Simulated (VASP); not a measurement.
Calculation: PBEsol GGA, VASP's PBE PAW potentials (set 64) (plane waves; VASP 6.6.1). For the alloy's cell: Numerical set-up: 400 eV cut-off, 4×4×4 Γ-centred mesh, tetrahedra with Blöchl corrections, potentials Cd Te S.

```csv
end member,E (eV/atom),V (Å³/atom),gap (eV)
CdS (zinc blende),-3.4060,24.72,1.01
CdTe (zinc blende),-2.7442,34.08,0.66
```

An ordered cell with a fraction 0.75 of the second end member relaxes to

Cd4STe3 has the cubic space group P-43m (No. 215), Pearson symbol cP8. Cell: a = b = c = 6.315 Å, α = β = γ = 90.00°. Cd on 4e sees 1 S at 2.568 Å and 3 Te at 2.794 Å (tetrahedral). Te on 3d is surrounded by 4 Cd at 2.794 Å (tetrahedral). S on 1b has 4 Cd at 2.568 Å (tetrahedral). (Neighbours: up to the widest gap in distance over summed covalent radii, below 1.35, at either atom; cation-cation and far metal-metal contacts left out.)

Unless said otherwise, spin-orbit coupling is left out, though it shifts the bands of the heavy elements here.

### Question
Estimate the mixing energy and the gap.

### Answer
Its energy is -2.8833 eV/atom, so the mixing energy is 26 meV/atom. The gap is 0.53 eV against a linear mean of 0.75 eV, a bowing parameter of 1.2 eV for this ordering.
